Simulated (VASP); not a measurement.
A 63-atom supercell of BN (zinc blende) holds O on the N site with a neighbouring B vacancy in charge state +0. It is relaxed twice, once without spin polarisation (moment 0) and once spin-polarised with the total moment held at 2 μB. These are PBE GGA, VASP's PBE PAW potentials (set 64) (plane waves; VASP 6.6.1) values and carry that method's errors. Settings: PREC = Normal, LREAL = Auto, ISYM = 0, EDIFF = 1E-5, 400 eV cut-off, 1×1×1 Γ-centred mesh, Gaussian smearing of 0.050 eV, potentials B N O.

The supercell is sampled at Γ alone, which is coarse: total energies, pressure and levels can be off, energies of defects by several tenths of an eV.

Task: Which spin state lies lower, and by how much?

Result: The state with 2 μB lies lower, by 0.44 eV. The run without spin polarisation has partly filled levels at the Fermi energy, and a spin-polarised singlet, which could lie lower than it, was not tried.

The cell is a supercell with a defect, built from BN (zinc blende).
